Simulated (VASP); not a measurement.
OSZICAR of a VASP run on BeB31N32:

### OSZICAR
```
...
DAV:   3    -0.562264040330E+03   -0.12345E+03   -0.12256E+03   776   0.911E+01
DAV:   4    -0.564587542153E+03   -0.23235E+01   -0.23180E+01   776   0.138E+01
DAV:   5    -0.564625057680E+03   -0.37516E-01   -0.37473E-01   784   0.162E+00    0.388E+01
RMM:   6    -0.531599603136E+03    0.33025E+02   -0.91620E+01   644   0.207E+01    0.187E+01
RMM:   7    -0.530943244719E+03    0.65636E+00   -0.32393E+01   644   0.119E+01    0.119E+01
RMM:   8    -0.531766919342E+03   -0.82367E+00   -0.20709E+01   644   0.994E+00    0.781E+00
RMM:   9    -0.529975732246E+03    0.17912E+01   -0.31697E+00   644   0.492E+00    0.292E+00
RMM:  10    -0.529891506821E+03    0.84225E-01   -0.13431E+00   645   0.265E+00    0.551E-01
RMM:  11    -0.529938118459E+03   -0.46612E-01   -0.54479E-01   725   0.163E+00    0.920E-01
RMM:  12    -0.529922157070E+03    0.15961E-01   -0.37383E-02   644   0.575E-01    0.542E-01
RMM:  13    -0.529917404200E+03    0.47529E-02   -0.25051E-02   644   0.330E-01    0.165E-01
RMM:  14    -0.529917689943E+03   -0.28574E-03   -0.18478E-03   669   0.126E-01    0.143E-01
RMM:  15    -0.529917443469E+03    0.24647E-03   -0.19209E-03   668   0.877E-02    0.476E-02
RMM:  16    -0.529917450011E+03   -0.65419E-05   -0.69416E-04   681   0.589E-02    0.145E-02
RMM:  17    -0.529917459445E+03   -0.94342E-05   -0.79696E-05   565   0.255E-02
   1 F= -.52991746E+03 E0= -.52991588E+03  d E =-.529917E+03  mag=     1.0000
       N       E                     dE             d eps       ncg     rms          rms(c)
DAV:   1    -0.528239028683E+03    0.16784E+01   -0.10661E+03   672   0.866E+01    0.134E+01
RMM:   2    -0.529765546654E+03   -0.15265E+01   -0.25572E+01   644   0.143E+01    0.388E+00
RMM:   3    -0.529663077421E+03    0.10247E+00   -0.31425E+00   651   0.499E+00    0.377E+00
RMM:   4    -0.529582104932E+03    0.80972E-01   -0.79800E-01   659   0.226E+00    0.135E+00
RMM:   5    -0.529593787487E+03   -0.11683E-01   -0.19963E-01   708   0.107E+00    0.543E-01
RMM:   6    -0.529593380229E+03    0.40726E-03   -0.22560E-02   660   0.408E-01    0.361E-01
RMM:   7    -0.529594208373E+03   -0.82814E-03   -0.91131E-03   660   0.222E-01    0.134E-01
RMM:   8    -0.529593856389E+03    0.35198E-03   -0.28126E-03   644   0.132E-01    0.506E-02
RMM:   9    -0.529593961613E+03   -0.10522E-03   -0.10549E-03   660   0.773E-02    0.507E-02
RMM:  10    -0.529593883418E+03    0.78195E-04   -0.18648E-04   641   0.388E-02    0.199E-02
RMM:  11    -0.529593887084E+03   -0.36668E-05   -0.16945E-04   638   0.270E-02    0.108E-02
RMM:  12    -0.529593885365E+03    0.17190E-05   -0.14820E-05   397   0.131E-02
   2 F= -.52959389E+03 E0= -.52959380E+03  d E =0.323574E+00  mag=     1.0000
       N       E                     dE             d eps       ncg     rms          rms(c)
DAV:   1    -0.531360736526E+03   -0.17668E+01   -0.30335E+02   687   0.479E+01    0.456E+00
RMM:   2    -0.531626584626E+03   -0.26585E+00   -0.58036E+00   644   0.671E+00    0.200E+00
RMM:   3    -0.531582774628E+03    0.43810E-01   -0.74823E-01   645   0.236E+00    0.150E+00
RMM:   4    -0.531570784271E+03    0.11990E-01   -0.17133E-01   652   0.102E+00    0.619E-01
RMM:   5    -0.531572940851E+03   -0.21566E-02   -0.36647E-02   703   0.466E-01    0.262E-01
RMM:   6    -0.531573123880E+03   -0.18303E-03   -0.43298E-03   672   0.174E-01    0.117E-01
RMM:   7    -0.531573199455E+03   -0.75575E-04   -0.15048E-03   651   0.921E-02    0.383E-02
RMM:   8    -0.531573184239E+03    0.15217E-04   -0.24025E-04   647   0.439E-02    0.240E-02
RMM:   9    -0.531573193868E+03   -0.96289E-05   -0.12484E-04   635   0.260E-02    0.145E-02
RMM:  10    -0.531573189177E+03    0.46910E-05   -0.20747E-05   413   0.130E-02
   3 F= -.53157319E+03 E0= -.53157313E+03  d E =-.165573E+01  mag=     1.0000
       N       E                     dE             d eps       ncg     rms          rms(c)
DAV:   1    -0.531594649423E+03   -0.21456E-01   -0.63009E+01   688   0.226E+01    0.184E+00
RMM:   2    -0.531654651819E+03   -0.60002E-01   -0.12186E+00   644   0.309E+00    0.898E-01
RMM:   3    -0.531648744372E+03    0.59074E-02   -0.18056E-01   647   0.112E+00    0.530E-01
RMM:   4    -0.531648696353E+03    0.48018E-04   -0.36966E-02   658   0.446E-01    0.236E-01
RMM:   5    -0.531649040527E+03   -0.34417E-03   -0.50586E-03   676   0.193E-01    0.115E-01
RMM:   6    -0.531649099833E+03   -0.59306E-04   -0.10533E-03   692   0.808E-02    0.437E-02
RMM:   7    -0.531649108889E+03   -0.90563E-05   -0.15552E-04   661   0.324E-02    0.168E-02
RMM:   8    -0.531649109898E+03   -0.10087E-05   -0.27428E-05   429   0.146E-02
   4 F= -.53164911E+03 E0= -.53164911E+03  d E =-.759207E-01  mag=     1.0000
       N       E                     dE             d eps       ncg     rms          rms(c)
DAV:   1    -0.531730374167E+03   -0.81265E-01   -0.11100E+01   728   0.946E+00    0.746E-01
RMM:   2    -0.531740170790E+03   -0.97966E-02   -0.21015E-01   644   0.128E+00    0.376E-01
RMM:   3    -0.531739105467E+03    0.10653E-02   -0.31719E-02   645   0.463E-01    0.213E-01
RMM:   4    -0.531739168745E+03   -0.63278E-04   -0.66266E-03   659   0.186E-01    0.934E-02
RMM:   5    -0.531739219509E+03   -0.50764E-04   -0.85914E-04   680   0.792E-02    0.413E-02
RMM:   6    -0.531739231278E+03   -0.11770E-04   -0.18340E-04   680   0.332E-02    0.171E-02
RMM:   7    -0.531739232395E+03   -0.11164E-05   -0.22438E-05   415   0.129E-02
   5 F= -.53173923E+03 E0= -.53173923E+03  d E =-.166043E+00  mag=     1.0000
       N       E                     dE             d eps       ncg     rms          rms(c)
DAV:   1    -0.531757418506E+03   -0.18187E-01   -0.67540E+00   712   0.745E+00    0.709E-01
RMM:   2    -0.531767887446E+03   -0.10469E-01   -0.15704E-01   644   0.112E+00    0.328E-01
RMM:   3    -0.531768070097E+03   -0.18265E-03   -0.20092E-02   656   0.383E-01    0.214E-01
RMM:   4    -0.531767879996E+03    0.19010E-03   -0.42442E-03   655   0.153E-01    0.791E-02
RMM:   5    -0.531767955942E+03   -0.75946E-04   -0.78793E-04   685   0.693E-02    0.407E-02
RMM:   6    -0.531767953527E+03    0.24155E-05   -0.14434E-04   673   0.293E-02    0.184E-02
RMM:   7    -0.531767956352E+03   -0.28249E-05   -0.38692E-05   456   0.143E-02
   6 F= -.53176796E+03 E0= -.53176796E+03  d E =-.287240E-01  mag=     1.0000
       N       E                     dE             d eps       ncg     rms          rms(c)
DAV:   1    -0.531774239285E+03   -0.62858E-02   -0.63266E-01   744   0.229E+00    0.213E-01
RMM:   2    -0.531775181492E+03   -0.94221E-03   -0.14547E-02   644   0.342E-01    0.100E-01
RMM:   3    -0.531775195041E+03   -0.13549E-04   -0.18656E-03   656   0.117E-01    0.647E-02
RMM:   4    -0.531775178051E+03    0.16989E-04   -0.39769E-04   654   0.468E-02    0.231E-02
RMM:   5    -0.531775184994E+03   -0.69428E-05   -0.76695E-05   539   0.210E-02
   7 F= -.53177518E+03 E0= -.53177518E+03  d E =-.359526E-01  mag=     1.0000
       N       E                     dE             d eps       ncg     rms          rms(c)
DAV:   1    -0.531780636821E+03   -0.54588E-02   -0.19601E+00   696   0.398E+00    0.285E-01
RMM:   2    -0.531782462118E+03   -0.18253E-02   -0.32809E-02   644   0.504E-01    0.149E-01
RMM:   3    -0.531782402159E+03    0.59959E-04   -0.49557E-03   650   0.182E-01    0.799E-02
RMM:   4    -0.531782414940E+03   -0.12781E-04   -0.96854E-04   670   0.712E-02    0.325E-02
RMM:   5    -0.531782421955E+03   -0.70155E-05   -0.12132E-04   625   0.291E-02    0.141E-02
RMM:   6    -0.531782423575E+03   -0.16200E-05   -0.22634E-05   420   0.122E-02
   8 F= -.53178242E+03 E0= -.53178242E+03  d E =-.723858E-02  mag=     1.0000
       N       E                     dE             d eps       ncg     rms          rms(c)
DAV:   1    -0.531782761217E+03   -0.33926E-03   -0.68651E-02   744   0.745E-01    0.533E-02
RMM:   2    -0.531782822266E+03   -0.61049E-04   -0.11379E-03   644   0.939E-02    0.280E-02
RMM:   3    -0.531782819404E+03    0.28617E-05   -0.17432E-04   653   0.342E-02    0.149E-02
RMM:   4    -0.531782819529E+03   -0.12497E-06   -0.32192E-05   446   0.137E-02
   9 F= -.53178282E+03 E0= -.53178282E+03  d E =-.763453E-02  mag=     1.0000
       N       E                     dE             d eps       ncg     rms          rms(c)
DAV:   1    -0.531784803809E+03   -0.19844E-02   -0.50529E-01   688   0.203E+00    0.137E-01
RMM:   2    -0.531785310165E+03   -0.50636E-03   -0.77022E-03   644   0.245E-01    0.711E-02
RMM:   3    -0.531785331559E+03   -0.21395E-04   -0.12187E-03   655   0.880E-02    0.401E-02
RMM:   4    -0.531785335978E+03   -0.44185E-05   -0.24609E-04   676   0.348E-02    0.152E-02
RMM:   5    -0.531785338202E+03   -0.22241E-05   -0.30656E-05   430   0.144E-02
  10 F= -.53178534E+03 E0= -.53178534E+03  d E =-.251867E-02  mag=     1.0000
       N       E                     dE             d eps       ncg     rms          rms(c)
DAV:   1    -0.531785344151E+03   -0.81730E-05   -0.10508E-03   752   0.920E-02    0.724E-03
RMM:   2    -0.531785345717E+03   -0.15667E-05   -0.20291E-05   405   0.131E-02    0.386E-03
RMM:   3    -0.531785345907E+03   -0.18949E-06   -0.31260E-06   375   0.567E-03    0.252E-03
RMM:   4    -0.531785345952E+03   -0.44920E-07   -0.85104E-07   266   0.273E-03
  11 F= -.53178535E+03 E0= -.53178535E+03  d E =-.252642E-02  mag=     1.0000
       N       E                     dE             d eps       ncg     rms          rms(c)
DAV:   1    -0.531785912412E+03   -0.56650E-03   -0.15601E-01   655   0.113E+00    0.812E-02
RMM:   2    -0.531786052671E+03   -0.14026E-03   -0.24084E-03   644   0.138E-01    0.417E-02
RMM:   3    -0.531786055909E+03   -0.32385E-05   -0.39896E-04   653   0.502E-02    0.229E-02
RMM:   4    -0.531786058921E+03   -0.30120E-05   -0.82132E-05   573   0.200E-02
  12 F= -.53178606E+03 E0= -.53178606E+03  d E =-.712969E-03  mag=     1.0000
```

Problem. Which electronic solver shows in the log?

Solution. It is blocked Davidson (ALGO = Normal, or the opening steps of other solvers) and then RMM-DIIS (ALGO = Fast or VeryFast). The INCAR had ALGO = Fast.

Problem. How was spin treated?

Solution. Collinear spin (ISPIN = 2): the summary line carries one mag value, 1.00 μB in the cell.

Problem. Can the final energy be trusted as converged?

Solution. The calculation finished and met its thresholds. It stopped with EDIFF = 1E-5, NELM = 100, NSW = 60 and EDIFFG = -0.03 after 12 ionic steps (PBE GGA, plane waves, VASP's PBE PAW potentials (set 64)).  The cell is charged, with a uniform compensating background. The supercell is sampled at Γ alone, which is coarse: total energies, pressure and levels can be off, energies of defects by several tenths of an eV.

The cell is a supercell with a defect, built from BN (zinc blende): Be_B, charge -2. The total moment is held at 1 μB (NUPDOWN), as fits one unpaired electron. Be on a B site is a single acceptor, full at charge -1. The second added electron sits in a conduction-band state spread over the cell, so this energy doesn't describe a charge state bound to the defect.
